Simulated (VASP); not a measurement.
The system is GaF.

```
Ga F
1.0
     0.00000    2.57696    2.57696
     2.57696    0.00000    2.57696
     2.57696    2.57696    0.00000
Ga F
1 1
Direct
  0.25000 0.25000 0.25000
  0.00000 0.00000 0.00000
```

The cell was built by a generator and needn't be a form met in nature.

* Program: VASP 6.6.1
* Task: relaxation of cell and atoms
* Functional: r2SCAN
* Dispersion: D3(BJ)
* Potentials or basis: VASP PAW PBE potentials, release 64 (Ga_d, F)
* Cutoff: 600 eV
* k mesh: 9 × 9 × 9
* Occupations: gaussian, width 0.05 eV
* Spin: no spin polarisation

At the start: pressure 11.6 GPa; volume 17.11 Å³/atom.

Task: Where does the relaxation end?

Result: Over 3 steps the energy falls by 150.5 meV/atom and the volume is 22.14 Å³/atom (+29.4 %); space group F-43m (No. 216, to 0.05 Å).

The path:
```csv
step,energy change (eV),largest force (eV/Å),pressure (GPa),volume (Å³)
1,0.0000,0.0000,11.64,34.23
2,-0.2821,0.0000,2.83,40.76
3,-0.3009,0.0000,0.05,44.28
```

Final structure:
```yaml
crystal:
  lattice:
    - [0.00000, 2.80797, 2.80797]
    - [2.80797, 0.00000, 2.80797]
    - [2.80797, 2.80797, 0.00000]
  atoms:
    - { symbol: Ga, position: [0.25000, 0.25000, 0.25000] }
    - { symbol: F, position: [0.00000, 0.00000, 0.00000] }
```

Caveat: the volume moved by over 15 % at a fixed basis, so the end points are rough; the PAW data sets were made with another functional, which shifts forces and pressure a little.

Run time: the r2SCAN+D3(BJ) cell relaxation behind this (2 atoms in its input) needed 4.9 min (wall time) on one MPI rank of Intel Xeon Platinum 8488C (Sapphire Rapids). Launch command: `mpirun -np 1 vasp_std > vasp.out`. The host was shared, so the time is rough.
